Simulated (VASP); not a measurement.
Method: PBE GGA, VASP's PBE PAW potentials (set 64) (plane waves; VASP).

A VASP calculation is set up with these files.

### POSCAR
```
AgI(110) slab
1.0
  6.6257590980   0.0000000000   0.0000000000
  0.0000000000   4.6851191095   0.0000000000
  0.0000000000   0.0000000000  24.6604515221
Ag I
4 4
Cart
  6.2208585766   0.0000000000  15.1353972873
  3.5095465437   2.3425595548  13.6353261885
  0.1966669947   0.0000000000  11.0251253336
  2.9079790276   2.3425595548   9.5250542348
  1.8088639552   0.0000000000  13.4409208381
  5.0251286695   2.3425595548  16.0162800113
  1.7122491205   0.0000000000   8.6441715108
  5.1217435042   2.3425595548  11.2195306840
```

### INCAR
```
SYSTEM = AgI(110) slab
PREC = Normal; ENCUT = 400; LREAL = .False.
LASPH = .True.
EDIFF = 1E-6; NELM = 100; NELMIN = 4
ALGO = Normal; LMAXMIX = 4
ISMEAR = 0; SIGMA = 0.05
GGA = PE
LWAVE = .False.; LCHARG = .False.; LORBIT = 11
LVHAR = .True.
DIPOL = 0.5 0.5 0.5
LDIPOL = .True.; IDIPOL = 3
```

### KPOINTS
```
Regular mesh
0
gamma
 3 4 1
0 0 0
```

POTCAR, in this order: Ag I (PBE.64 set). Program: vasp_std. Read from the step before: WAVECAR.

Output

OSZICAR:
```
       N       E                     dE             d eps       ncg     rms          rms(c)
DAV:   1    -0.188732342417E+02   -0.18873E+02   -0.37904E-05   555   0.328E-02    0.126E-02
DAV:   2    -0.188732318541E+02    0.23876E-05   -0.81062E-06   486   0.174E-02    0.493E-03
DAV:   3    -0.188732310327E+02    0.82139E-06   -0.19699E-06   413   0.603E-03    0.398E-03
DAV:   4    -0.188732308812E+02    0.15157E-06   -0.90728E-07   356   0.379E-03
   1 F= -.18873231E+02 E0= -.18873231E+02  d E =-.813584E-12
```

OUTCAR:
```
------------------------ aborting loop because EDIFF is reached ----------------------------------------
  FORCE on cell =-STRESS in cart. coord.  units (eV):
  Direction    XX          YY          ZZ          XY          YZ          ZX
  --------------------------------------------------------------------------------------
  Total       -0.5927405     -0.5064580     -0.3137547      0.0000000      0.0000000      0.0000000
  in kB       -1.2405603     -1.0599776     -0.6566646      0.0000000      0.0000000      0.0000000
  external PRESSURE =      -0.9857342 kB  Pullay stress =       0.0000000 kB
  volume of cell :      765.52
      direct lattice vectors                 reciprocal lattice vectors
     6.625759098  0.000000000  0.000000000     0.150926103  0.000000000  0.000000000
     0.000000000  4.685119110  0.000000000     0.000000000  0.213441745  0.000000000
     0.000000000  0.000000000 24.660451522     0.000000000  0.000000000  0.040550758
 POSITION                                       TOTAL-FORCE (eV/Angst)
 -----------------------------------------------------------------------------------
      6.22086      0.00000     15.13540         0.009474      0.000000     -0.010411
      3.50955      2.34256     13.63533         0.013647      0.000000      0.009245
      0.19667      0.00000     11.02513         0.013647      0.000000     -0.009245
      2.90798      2.34256      9.52505         0.009474      0.000000      0.010411
      1.80886      0.00000     13.44092        -0.012417      0.000000     -0.023040
      5.02513      2.34256     16.01628        -0.010704      0.000000     -0.000880
      1.71225      0.00000      8.64417        -0.010704      0.000000      0.000880
      5.12174      2.34256     11.21953        -0.012417      0.000000      0.023040
 -----------------------------------------------------------------------------------
    total drift:                                0.000349     -0.000000      0.000002
  FREE ENERGIE OF THE ION-ELECTRON SYSTEM (eV)
  ---------------------------------------------------
  free  energy   TOTEN  =       -18.8732308812 eV

  energy  without entropy=      -18.8732308812  energy(sigma->0) =      -18.87323088

 total charge

# of ion       s       p       d       tot
------------------------------------------
    1        0.311   0.189   9.294   9.795
    2        0.284   0.193   9.300   9.777
    3        0.284   0.193   9.300   9.777
    4        0.311   0.189   9.294   9.795
    5        1.499   2.750   0.029   4.278
    6        1.501   2.754   0.026   4.281
    7        1.501   2.754   0.026   4.281
    8        1.499   2.750   0.029   4.278
--------------------------------------------------
tot          7.191  11.772  37.299  56.261
```
(Selected blocks of OUTCAR.)

The cell is a thin slab with vacuum, built from AgI (zinc blende, whereas wurtzite is the usual form): (110) face.
